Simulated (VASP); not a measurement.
Data:

```yaml
crystal:
  lattice:
    - [0.00000, 2.26717, 2.26717]
    - [2.26717, 0.00000, 2.26717]
    - [2.26717, 2.26717, 0.00000]
  atoms:
    - { symbol: Hf, position: [0.00000, 0.00000, 0.00000] }
    - { symbol: N, position: [0.50551, 0.49449, 0.50551] }
```

Calculation: PBE GGA, VASP's PBE PAW potentials (set 64) (plane waves; VASP). Numerical set-up: 600 eV cut-off, 14×14×14 Γ-centred mesh, first-order Methfessel-Paxton smearing of 0.10 eV, potentials Hf_pv N.

Unless said otherwise, spin-orbit coupling is left out, though it shifts the bands of the heavy elements here.

### Question
Estimate the energy per atom (σ→0), largest force, band gap (on the k-mesh) with the smallest direct gap where there is one.

### Answer

```
Quantity                                                    Result
------------------------  ----------------------------------------
band gap (on the k-mesh)  none (metal, semimetal or under 0.01 eV)
energy per atom (σ→0)                              -10.876 eV/atom
largest force                                           0.292 eV/Å
```

Only differences to runs with the same potentials and settings are physical.

The compound is HfN in the rock salt structure. This cell was strained or had an atom moved on purpose. The electron count is odd and the run is not spin-polarised, which forces a metal.
